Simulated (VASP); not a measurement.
A run of VASP 6.6.1:

Contents of INCAR:

```
PREC     = Accurate       # precision mode
ENCUT    = 520            # plane-wave cutoff, eV
EDIFF    = 1E-7           # SCF threshold, eV
ISMEAR   = 1              # smearing method
SIGMA    = 0.005          # smearing width, eV
LREAL    = False          # projectors in reciprocal space
LASPH    = True           # aspherical terms in the spheres
NELM     = 100            # most SCF steps
ALGO     = Normal         # electronic algorithm
ISIF     = 2              # what is computed and relaxed
LWAVE    = False          # write WAVECAR
LCHARG   = False          # write CHGCAR
GGA      = PS             # functional
NBANDS   = 29             # bands
```

File KPOINTS:

```
Automatic mesh
0
Gamma
  4 4 2
```

File POSCAR:

```
IBrO
1.0
    4.0650030000      0.0788930000      0.1062710000
    0.0703590000      3.6440720000      0.1149320000
    0.2270030000      0.2752830000      8.6005610000
O I Br
2 2 2
Direct
    0.1577671697      0.3081354580      0.1385791346
    0.6536569064      0.4671886507      0.8443491420
    0.4213642384      0.0930413131      0.7657467666
    0.9564571548      0.7750970736      0.1300940584
    0.0861012531      1.0749456949      0.4819938229
    0.5627341021      0.4760281417      0.4790611703
```

Potentials or basis: VASP PAW PBE potentials, release 64 (O, I, Br).

Command:

```sh
$ cat potpaw_PBE.64/O/POTCAR potpaw_PBE.64/I/POTCAR potpaw_PBE.64/Br/POTCAR > POTCAR
$ mpirun -np 1 vasp_std > vasp.out
```

Hardware: 1 thread of AMD EPYC 9R45 96-Core Processor (Zen 5) (shared host).

**Question.** How long does it take, and how much memory?

**Answer.** Wall time 46 s on 1 thread of AMD EPYC 9R45 96-Core Processor (Zen 5), on a shared host, peak memory 0.22 GiB. Counts: scf iterations 18, k points 20.
